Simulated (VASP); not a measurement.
Method: PBE GGA, VASP's PBE PAW potentials (set 64) (plane waves; VASP).

A VASP calculation is set up with these files.

### POSCAR
```
BeTe(110) slab
1
    5.6686569874     0.0000000000     0.0000000000
    0.0000000000     4.0083456167     0.0000000000
    0.0000000000     0.0000000000    27.1280316067
Be Te
6 6
Direct
  0.9439873368   0.0000000000   0.6672300951
  0.5165327221   0.5000000000   0.6140339644
  0.0145251558   0.0000000000   0.5360202627
  0.5145251558   0.5000000000   0.4639797373
  0.0165327221   0.0000000000   0.3859660356
  0.4439873368   0.5000000000   0.3327699049
  0.2657585930   0.0000000000   0.6105937043
  0.7464841517   0.5000000000   0.6912292944
  0.2627120406   0.0000000000   0.4618548398
  0.7627120406   0.5000000000   0.5381451602
  0.2464841517   0.0000000000   0.3087707056
  0.7657585930   0.5000000000   0.3894062957
```

**INCAR**
```
# general
SYSTEM =BeTe(110) slab
PREC   =Normal
ENCUT  =400
LREAL  =.FALSE.
LASPH  =.TRUE.

# electronic loop
EDIFF  =1E-6
NELM   =100
NELMIN =4
ALGO   =Normal
LMAXMIX=4

# smearing
ISMEAR =0
SIGMA  =0.05

# functional
GGA    =PE

# output
LWAVE  =.FALSE.
LCHARG =.FALSE.
LORBIT =11
LVHAR  =.TRUE.

# other
LDIPOL =.TRUE.
IDIPOL =3
DIPOL  =0.5 0.5 0.5
```

**KPOINTS**
```
K-points
0
gamma
4 5 1
0 0 0
```

POTCAR, in this order: Be Te (PBE.64 set). Program: vasp_std. Read from the step before: WAVECAR.

Problem. Predict the energy per atom (σ→0).

Solution. 
```yaml
energy per atom (σ→0): -3.714 eV/atom
```

File OSZICAR:
```
       N       E                     dE             d eps       ncg     rms          rms(c)
DAV:   1    -0.445622240525E+02   -0.44562E+02   -0.40139E-05   656   0.262E-02    0.979E-03
DAV:   2    -0.445622220513E+02    0.20012E-05   -0.99691E-06   670   0.141E-02    0.967E-03
DAV:   3    -0.445622219328E+02    0.11857E-06   -0.13010E-06   447   0.444E-03    0.723E-03
DAV:   4    -0.445622219215E+02    0.11223E-07   -0.36276E-07   398   0.264E-03
   1 F= -.44562222E+02 E0= -.44562222E+02  d E =-.166308E-10
```

The cell is a thin slab with vacuum, built from BeTe (zinc blende): (110) face.
